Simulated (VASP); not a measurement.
# MoPbO4 (Wulfenite) with r2SCAN: from relaxation to properties, part 3 of 6

What structure does MoPbO4 (Wulfenite) take at this level, and what are its properties? The start is a cell from a database of measured crystal structures.

VASP 6.6.1; r2SCAN; plane waves and PAW (Mo_sv, Pb_d, O).

So far, gap on the k-mesh (eV): step 2 (relaxing cell and atoms (r2SCAN)) 3.03.

## 4. Bands along the symmetry lines (r2SCAN)

The mesh alone shows little of the dispersion and can miss band extrema, so KPOINTS_OPT adds a path through the symmetry points after the self-consistent cycle.

The input, INCAR:

```
SYSTEM = MoPbO4
PREC = Accurate
ENCUT = 520
EDIFF = 1E-06
NELM = 100
ISMEAR = 0
SIGMA = 0.05
LREAL = .FALSE.
ALGO = Normal
METAGGA = R2SCAN
LASPH = .TRUE.
NBANDS = 80
LORBIT = 11
LWAVE = .FALSE.
LCHARG = .FALSE.
KPAR = 8
```

The input, POSCAR:

```
MoPbO4
1.0
   -5.4603614014      0.0000001800      0.0000000000
    0.0000001800      5.4603614014      0.0000000000
    2.7301806107     -2.7301807907     -6.0222134900
Mo Pb O
2 2 8
Direct
    0.2500000000      0.7500000000      0.5000000000
    0.5000000000      0.5000000000      0.0000000000
    0.7500000000      0.2500000000      0.5000000000
    0.0000000000      0.0000000000      0.0000000000
    0.0980780785      0.6926512523      0.6631962779
    0.4426512523      0.8151181994      0.1631962779
    0.5651181994      0.9705450256      0.6631962779
    0.7205450256      0.3480780785      0.1631962779
    0.6519219215      0.5573487477      0.8368037221
    0.3073487477      0.4348818006      0.3368037221
    0.1848818006      0.2794549744      0.8368037221
    0.0294549744      0.9019219215      0.3368037221
```

The input, KPOINTS:

```
Automatic mesh
0
Gamma
5 5 5
0 0 0
```

The input, KPOINTS_OPT:

```
Line mode
12
Line-mode
Reciprocal
  0.00000000   0.00000000   0.00000000 GAMMA
  0.50000000   0.50000000  -0.50000000 X

  0.50000000   0.50000000  -0.50000000 X
  0.60276388   0.39723612  -0.50000000 Y

  0.60276388   0.39723612  -0.50000000 Y
  0.60276388   0.00000000  -0.30138194 S

  0.60276388   0.00000000  -0.30138194 S
  0.00000000   0.00000000   0.00000000 GAMMA

  0.00000000   0.00000000   0.00000000 GAMMA
  0.00000000   0.00000000   0.50000000 Z

  0.00000000   0.00000000   0.50000000 Z
  0.39723612   0.00000000   0.30138194 S1

  0.39723612   0.00000000   0.30138194 S1
  0.50000000   0.00000000   0.00000000 N

  0.50000000   0.00000000   0.00000000 N
  0.50000000   0.50000000  -0.25000000 P

  0.50000000   0.50000000  -0.25000000 P
  0.39723612   0.39723612   0.10276388 Y1

  0.39723612   0.39723612   0.10276388 Y1
  0.00000000   0.00000000   0.50000000 Z

  0.50000000   0.50000000  -0.50000000 X
  0.50000000   0.50000000  -0.25000000 P
```

The projector-augmented-wave data sets are Mo_sv, Pb_d and O (PBE family, release 64).

Started as:

```sh
$ mpirun -np 8 vasp_std
```

Output:

```text
[banner, memory and clock lines left out]
running    8 mpi-ranks, on    1 nodes
 distrk:  each k-point on    1 cores,    8 groups
 distr:  one band on    1 cores,    1 groups

 POSCAR found type information on POSCAR MoPbO
 POSCAR found :  3 types and      12 ions
 [... a notice as in an earlier step ...]

 [... a notice as in an earlier step ...]

 LDA part: xc-table for (None), standard interpolation
 POSCAR, INCAR and KPOINTS ok, starting setup
 FFT: planning ... GRIDC
 FFT: planning ... GRID_SOFT
 FFT: planning ... GRID
 WAVECAR not read
 entering main loop
       N       E                     dE             d eps       ncg     rms          rms(c)
DAV:   1     0.126068597047E+04    0.12607E+04   -0.51883E+04  3384   0.146E+03
DAV:   2    -0.886707297927E+02   -0.13494E+04   -0.12354E+04  3624   0.447E+02
DAV:   3    -0.281642055924E+03   -0.19297E+03   -0.18271E+03  3640   0.180E+02
DAV:   4    -0.292569014094E+03   -0.10927E+02   -0.10753E+02  4192   0.459E+01
DAV:   5    -0.292937659138E+03   -0.36865E+00   -0.36794E+00  4104   0.890E+00    0.906E+01
DAV:   6    -0.237207188299E+03    0.55730E+02   -0.54448E+01  4152   0.473E+01    0.114E+01
DAV:   7    -0.236786439787E+03    0.42075E+00   -0.10914E+01  3688   0.187E+01    0.163E+01
DAV:   8    -0.236281105232E+03    0.50533E+00   -0.96139E-01  3760   0.589E+00    0.550E+00
DAV:   9    -0.236368653483E+03   -0.87548E-01   -0.26263E-01  3776   0.262E+00    0.211E+00
DAV:  10    -0.236363056956E+03    0.55965E-02   -0.20550E-02  3880   0.868E-01    0.228E-01
DAV:  11    -0.236364659052E+03   -0.16021E-02   -0.25916E-03  3824   0.280E-01    0.202E-01
DAV:  12    -0.236364774581E+03   -0.11553E-03   -0.40906E-04  4440   0.895E-02    0.633E-02
DAV:  13    -0.236364773080E+03    0.15011E-05   -0.45651E-05  4272   0.416E-02    0.121E-02
DAV:  14    -0.236364774975E+03   -0.18945E-05   -0.66779E-06  3472   0.141E-02    0.227E-03
DAV:  15    -0.236364775146E+03   -0.17157E-06   -0.54839E-07  2208   0.398E-03
   1 F= -.23636478E+03 E0= -.23636478E+03  d E =-.307552E-31
 Start KPOINTS_OPT (optional k-point list driver)
k-point batch [1-21\132]
       N       E                     dE             ncg
DAV:   1     0.841776921818E+04   -0.32533E+05     3384
DAV:   2    -0.192282584077E+05   -0.27646E+05     3640
DAV:   3    -0.231147204543E+05   -0.38865E+04     3608
DAV:   4    -0.233348588418E+05   -0.22014E+03     4024
DAV:   5    -0.233424512440E+05   -0.75924E+01     4192
DAV:   6    -0.233427615634E+05   -0.31032E+00     4400
DAV:   7    -0.233427728399E+05   -0.11277E-01     4552
DAV:   8    -0.233427729178E+05   -0.77902E-04     4224
DAV:   9    -0.233427729187E+05   -0.91158E-06     2472
[...]
k-point batch [127-132\132]
       N       E                     dE             ncg
DAV:   1     0.358397430083E+05   -0.13798E+05      968
DAV:   2     0.278265272852E+05   -0.80132E+04     1040
DAV:   3     0.267113103104E+05   -0.11152E+04     1048
DAV:   4     0.266487092368E+05   -0.62601E+02     1160
DAV:   5     0.266465512965E+05   -0.21579E+01     1200
DAV:   6     0.266464631129E+05   -0.88184E-01     1264
DAV:   7     0.266464603561E+05   -0.27568E-02     1280
DAV:   8     0.266464602899E+05   -0.66180E-04     1256
DAV:   9     0.266464602895E+05   -0.38302E-06      752
```

Wall time 15 min (8 MPI ranks of Intel Xeon Platinum 8488C (Sapphire Rapids), shared host); peak memory 5.4 GiB; 2 h of CPU time.

OUTCAR, selected parts (step 4):

```text
 Found     21 irreducible k-points:

   k-points           NKPTS =     21   k-points in BZ     NKDIM =     21   number of bands    NBANDS=     80

   NELECT =     104.0000    total number of electrons

 E-fermi :   3.7121

 k-point     1 :       0.0000    0.0000    0.0000
  band No.  band energies     occupation
    ...
     48       2.0140      2.00000
     49       2.3615      2.00000
     50       2.4260      2.00000
     51       2.4260      2.00000
     52       2.5169      2.00000
     53       6.5766      0.00000
     54       6.9790      0.00000
     55       7.2661      0.00000
     56       7.4774      0.00000
     57       8.7334      0.00000
    ...

 k-point     2 :       0.2000    0.0000    0.0000
  band No.  band energies     occupation
    ...
     48       2.1333      2.00000
     49       2.2310      2.00000
     50       2.3153      2.00000
     51       2.3769      2.00000
     52       2.6458      2.00000
     53       6.6071      0.00000
     54       6.9675      0.00000
     55       7.1450      0.00000
     56       7.2117      0.00000
     57       8.3543      0.00000
    ...

  Total        0.0031621      0.0031621      0.0789060      0.0000006      0.0000000      0.0000000
  in kB        0.0282154      0.0282154      0.7040796      0.0000055      0.0000000      0.0000000
  external PRESSURE =       0.2535035 kB  Pullay stress =       0.0000000 kB

 POSITION                                       TOTAL-FORCE (eV/Angst)
 -----------------------------------------------------------------------------------
      0.00000      2.73018     -3.01111         0.000000      0.000000      0.000000
     -2.73018      2.73018      0.00000         0.000000      0.000000      0.000000
     -2.73018      0.00000     -3.01111         0.000000      0.000000      0.000000
      0.00000      0.00000      0.00000         0.000000      0.000000      0.000000
      1.27510      1.97148     -3.99391        -0.001332     -0.005032     -0.001497
     -1.97148      4.00528     -0.98280         0.005032     -0.001332     -0.001497
     -1.27510      3.48888     -3.99391         0.001332      0.005032     -0.001497
     -3.48888      1.45508     -0.98280        -0.005032      0.001332     -0.001497
     -1.27510      0.75870     -5.03941         0.001332      0.005032      0.001497
     -0.75870      1.45508     -2.02830        -0.005032      0.001332      0.001497
      1.27510     -0.75870     -5.03941        -0.001332     -0.005032      0.001497
      0.75870      4.00528     -2.02830         0.005032     -0.001332      0.001497
 -----------------------------------------------------------------------------------
    total drift:                               -0.000000     -0.000000      0.000000

  FREE ENERGIE OF THE ION-ELECTRON SYSTEM (eV)
  ---------------------------------------------------
  free  energy   TOTEN  =      -236.3647751461 eV

  energy  without entropy=     -236.3647751461  energy(sigma->0) =     -236.36477515

[... 10 parts as in an earlier step ...]

[... 4 further parts left out ...]
```

Spin-orbit coupling is off here; with elements this heavy it splits and shifts levels by tenths of an eV or more. The cell is typed on its shortest vectors, so the axes of tensors and the coordinates of k-points follow the printed cell and not the standard setting.

Numbers from this step:

* SCF cycles: 15
* bands: 80
* Fermi energy: 3.712 eV
* pressure: 0.02535 GPa
* least gap on mesh and path: 2.971 eV
* least direct gap on mesh and path: 3.113 eV
* valence top at k: 0.3636, 0.3636, -0.3636
* conduction bottom at k: 0.4932, 0, -0.2466
* least direct gap at k: 0.4384, 0, -0.2192

Electronic bands along the path, in eV, zero at the valence-band top; v1 is the highest filled band, c1 the lowest empty one:

```
          point     v4     v3     v2     v1    c1    c2    c3    c4
              Γ  -0.95  -0.89  -0.89  -0.79  3.27  3.67  3.96  4.17
0.45 of the way  -1.20  -1.08  -0.95  -0.31  3.39  3.49  3.66  3.90
              X  -1.27  -1.27  -0.17  -0.17  3.58  3.58  3.84  3.84
0.45 of the way  -1.32  -1.23  -0.22  -0.17  3.52  3.62  3.85  3.86
              Y  -1.34  -1.19  -0.31  -0.21  3.44  3.63  3.88  3.94
0.55 of the way  -1.19  -1.09  -0.65  -0.37  3.13  3.74  3.85  3.95
              S  -1.09  -1.05  -0.90  -0.38  3.12  3.52  3.87  3.91
0.45 of the way  -1.23  -1.06  -0.99  -0.29  3.14  3.68  3.68  3.75
              Γ  -0.95  -0.89  -0.89  -0.79  3.27  3.67  3.96  4.17
0.45 of the way  -1.12  -0.95  -0.93  -0.93  3.37  3.74  3.89  4.24
              Z  -1.14  -1.14  -0.96  -0.96  3.79  3.79  3.91  3.91
0.45 of the way  -1.20  -1.06  -0.97  -0.88  3.66  3.68  3.89  3.90
             S1  -1.09  -1.05  -0.90  -0.38  3.12  3.52  3.87  3.91
0.45 of the way  -1.22  -1.11  -0.85  -0.25  3.02  3.53  3.83  3.90
              N  -1.19  -1.19  -0.81  -0.19  2.97  3.55  3.82  3.87
0.45 of the way  -1.29  -1.16  -0.64  -0.09  3.14  3.66  3.82  3.91
              P  -1.27  -1.27  -0.17  -0.17  3.59  3.59  3.84  3.84
0.45 of the way  -1.32  -1.22  -0.24  -0.14  3.52  3.62  3.84  3.89
             Y1  -1.34  -1.19  -0.31  -0.21  3.44  3.63  3.88  3.94
0.45 of the way  -1.16  -1.06  -0.86  -0.63  3.43  3.72  3.89  3.94
              Z  -1.14  -1.14  -0.96  -0.96  3.79  3.79  3.91  3.91
      jump to X  -1.27  -1.27  -0.17  -0.17  3.58  3.58  3.84  3.84
0.55 of the way  -1.27  -1.27  -0.17  -0.17  3.59  3.59  3.84  3.84
              P  -1.27  -1.27  -0.17  -0.17  3.59  3.59  3.84  3.84
```

Of the projections kept (Mo, Pb, O), the largest for each band there; the rest of the weight can lie on other orbitals:

```
point      v4      v3      v2      v1       c1       c2       c3       c4
    Γ  O 0.71  O 0.96  O 0.96  O 0.73  Mo 0.73  Mo 0.67  Mo 0.67  Mo 0.62
    X  O 0.98  O 0.98  O 0.68  O 0.68  Mo 0.68  Mo 0.68  Mo 0.67  Mo 0.67
    Y  O 0.92  O 0.98  O 0.70  O 0.68  Mo 0.67  Mo 0.69  Mo 0.68  Mo 0.64
    S  O 0.97  O 0.95  O 0.82  O 0.64  Mo 0.72  Mo 0.68  Mo 0.66  Mo 0.69
    Γ  O 0.71  O 0.96  O 0.96  O 0.73  Mo 0.73  Mo 0.67  Mo 0.67  Mo 0.62
    Z  O 0.90  O 0.90  O 0.96  O 0.96  Mo 0.70  Mo 0.70  Mo 0.65  Mo 0.65
```

The path lowers the gap by 0.06 eV against the mesh alone, so a band edge lies off the mesh.

## 5. Density of states (r2SCAN)

A density of states needs more k-points than a total energy; ISMEAR = -5 takes tetrahedra, and LORBIT projects the states on the PAW spheres. The mesh is finer than in the run before.

Edit INCAR of step 4 so:

```diff
@@ -5,3 +5,3 @@
 NELM = 100
-ISMEAR = 0
+ISMEAR = -5
 SIGMA = 0.05
@@ -16 +16,2 @@
 KPAR = 8
+NEDOS = 2001
```

POSCAR is that of step 4.

The input, KPOINTS:

```
Automatic mesh
0
Gamma
7 7 7
0 0 0
```

Started as:

```sh
$ mpirun -np 8 vasp_std
```

Output:

```text
[... set-up lines as in an earlier step ...]
 entering main loop
       N       E                     dE             d eps       ncg     rms          rms(c)
DAV:   1     0.126007767027E+04    0.12601E+04   -0.51850E+04  8344   0.146E+03
DAV:   2    -0.894016667976E+02   -0.13495E+04   -0.12334E+04  9040   0.447E+02
DAV:   3    -0.281958016585E+03   -0.19256E+03   -0.18280E+03  9016   0.181E+02
DAV:   4    -0.292561042669E+03   -0.10603E+02   -0.10445E+02 10096   0.455E+01
DAV:   5    -0.292937547649E+03   -0.37650E+00   -0.37568E+00 10248   0.904E+00    0.906E+01
DAV:   6    -0.237208152855E+03    0.55729E+02   -0.54448E+01 10328   0.473E+01    0.114E+01
DAV:   7    -0.236786047616E+03    0.42211E+00   -0.10907E+01  9016   0.187E+01    0.163E+01
DAV:   8    -0.236281033126E+03    0.50501E+00   -0.95647E-01  9296   0.590E+00    0.549E+00
DAV:   9    -0.236368583304E+03   -0.87550E-01   -0.26222E-01  9312   0.261E+00    0.209E+00
DAV:  10    -0.236363053326E+03    0.55300E-02   -0.20450E-02  9752   0.866E-01    0.227E-01
DAV:  11    -0.236364659593E+03   -0.16063E-02   -0.25805E-03  9416   0.280E-01    0.200E-01
DAV:  12    -0.236364777933E+03   -0.11834E-03   -0.40972E-04 11016   0.893E-02    0.629E-02
DAV:  13    -0.236364776488E+03    0.14453E-05   -0.44805E-05 10464   0.414E-02    0.121E-02
DAV:  14    -0.236364778392E+03   -0.19039E-05   -0.67055E-06  8648   0.142E-02    0.222E-03
DAV:  15    -0.236364778562E+03   -0.17054E-06   -0.53059E-07  5416   0.394E-03
   1 F= -.23636478E+03 E0= -.23636478E+03  d E =0.000000E+00
```

Run time: 6.5 min. Hardware: 8 MPI ranks; peak memory 6.1 GiB; 52 min of CPU time.

From OUTCAR (step 5):

```text
   k-points           NKPTS =     52   k-points in BZ     NKDIM =     52   number of bands    NBANDS=     80

   NELECT =     104.0000    total number of electrons

 E-fermi :   3.3196

 k-point     1 :       0.0000    0.0000    0.0000
  band No.  band energies     occupation
    ...
     48       2.0141      2.00000
     49       2.3616      2.00000
     50       2.4260      2.00000
     51       2.4260      2.00000
     52       2.5169      2.00000
     53       6.5766      0.00000
     54       6.9790      0.00000
     55       7.2661      0.00000
     56       7.4774      0.00000
     57       8.7334      0.00000
    ...

  Total        0.0031484      0.0031484      0.0788689      0.0000007     -0.0000000      0.0000000
  in kB        0.0280936      0.0280936      0.7037483      0.0000060     -0.0000000      0.0000000
  external PRESSURE =       0.2533118 kB  Pullay stress =       0.0000000 kB

 POSITION                                       TOTAL-FORCE (eV/Angst)
 -----------------------------------------------------------------------------------
      0.00000      2.73018     -3.01111         0.000000      0.000000     -0.000000
     -2.73018      2.73018      0.00000         0.000000      0.000000     -0.000000
     -2.73018      0.00000     -3.01111         0.000000      0.000000     -0.000000
      0.00000      0.00000      0.00000         0.000000      0.000000     -0.000000
      1.27510      1.97148     -3.99391        -0.001412     -0.004986     -0.001446
     -1.97148      4.00528     -0.98280         0.004986     -0.001412     -0.001446
     -1.27510      3.48888     -3.99391         0.001412      0.004986     -0.001446
     -3.48888      1.45508     -0.98280        -0.004986      0.001412     -0.001446
     -1.27510      0.75870     -5.03941         0.001412      0.004986      0.001446
     -0.75870      1.45508     -2.02830        -0.004986      0.001412      0.001446
      1.27510     -0.75870     -5.03941        -0.001412     -0.004986      0.001446
      0.75870      4.00528     -2.02830         0.004986     -0.001412      0.001446
 -----------------------------------------------------------------------------------
    total drift:                               -0.000000     -0.000000      0.000000

  FREE ENERGIE OF THE ION-ELECTRON SYSTEM (eV)
  ---------------------------------------------------
  free  energy   TOTEN  =      -236.3647785621 eV

  energy  without entropy=     -236.3647785621  energy(sigma->0) =     -236.36477856

[... 8 parts as in an earlier step ...]

[... 8 further parts left out ...]
```

Numbers from this step:

| Property | Result |
| --- | --- |
| irreducible k-points | 52 |
| Fermi energy | 3.320 eV |
| pressure | 0.02533 GPa |
| valence top at k | -0.4286, 0.2857, 0 |
| conduction bottom at k | -0.4286, 0, 0.1429 |
| least direct gap at k | -0.4286, 0, 0.1429 |
| gap on the k-mesh | 3.005 eV |
| least direct gap on the k-mesh | 3.141 eV |

The density of states has structure finer than the step of the table below, so its rows give means over 0.5 eV, whole bins alone (the curve runs from -12.0 to 5.11 eV). Peaks (eV: height): total -4.13: 19.7, -3.78: 15.2, -1.43: 17.5, 3.80: 14.9; O p -4.13: 9.27, -2.30: 7.38, -1.86: 8.58, -1.43: 11.7; Mo d -4.13: 6.12, 3.28: 3.54, 3.63: 7.37, 3.80: 8.44; Pb p -5.00: 0.268, 3.28: 0.470, 3.63: 0.624, 5.02: 1.33; Pb s -6.92: 5.67, -0.12: 1.02.

States under -12.0 eV and over 5.1 eV are left out. Table of density of states by energy, zero at the valence-band top; means over each step; 7 of 8 lines; values in states/eV/cell:

```
energy (eV)   total      O p     Mo d     Pb p     Pb s     Mo p     Mo s
       -8.0       0        0        0        0        0        0        0
       -7.5  0.0183  0.00385  0.00226   6.0e-6  0.00724   8.4e-5   4.2e-5
       -7.0    7.72     1.48    0.607  0.00418     3.38   0.0420   0.0486
       -6.5   0.264   0.0462   0.0127   1.0e-4    0.125  0.00238  0.00211
       -6.0       0        0        0        0        0        0        0
       -5.5   0.369    0.161    0.112   0.0100  0.00156   7.9e-4   4.7e-4
       -5.0    8.88     3.88     2.55    0.203   0.0790   0.0231   0.0211
       -4.5    9.85     4.42     2.82    0.153    0.103   0.0439   0.0388
       -4.0    15.2     7.06     4.62    0.115    0.196   0.0755   0.0774
       -3.5    5.92     2.77     1.36   0.0639    0.293   0.0336    0.140
       -3.0    6.89     4.02    0.327    0.117   0.0883   0.0772    0.637
       -2.5    9.64     5.70    0.359    0.178   0.0951    0.350    0.109
       -2.0    10.2     6.34    0.319    0.123    0.168    0.264   0.0576
       -1.5    13.5     8.90    0.287   0.0905    0.299    0.144   0.0762
       -1.0    10.5     7.08    0.177   0.0354    0.426    0.133   0.0656
       -0.5    3.14     1.80    0.109   0.0146    0.518   0.0586  0.00781
        0.0    1.85     1.03   0.0346  0.00520    0.398   0.0370  0.00214
        0.5       0        0        0        0        0        0        0
        1.0       0        0        0        0        0        0        0
        1.5       0        0        0        0        0        0        0
        2.0       0        0        0        0        0        0        0
        2.5       0        0        0        0        0        0        0
        3.0    1.51    0.208    0.857    0.124  0.00529  0.00130  0.00366
        3.5    7.19     1.42     4.02    0.367   0.0257   0.0101   0.0120
        4.0    7.30     1.77     4.08    0.191   0.0518   0.0126  0.00522
        4.5    2.10    0.224    0.688    0.350  0.00462   0.0319  0.00384
```

The gap on this mesh is 3.00 eV. In the top eV of the valence band the largest shares in the PAW spheres are O p 61 % and Pb s 13 %; in the lowest eV of the conduction band, Mo d 56 % and O p 21 %. The rest lies in smaller channels or between the spheres.

(Continued in part 4 of 6.)

[Lines on the potential files, build, host, timing and source positions are cut from VASP's logs without a mark.]

[Logs are printed without paths, hosts, clocks, repeated set-up lines and the standing remarks that a program may print on its own settings, such as how far it seeks lower states.]

[Hosts, paths, dates, database ids (printed as entryN), source tags and the programs' standing remarks are cut or masked in the printed files.]

[A measured line is paired with the nearest computed mode of its activity, which favours agreement.]

[In band tables of VASP the shares of atoms and orbitals are scaled to a sum of 1 inside the atoms' spheres.]
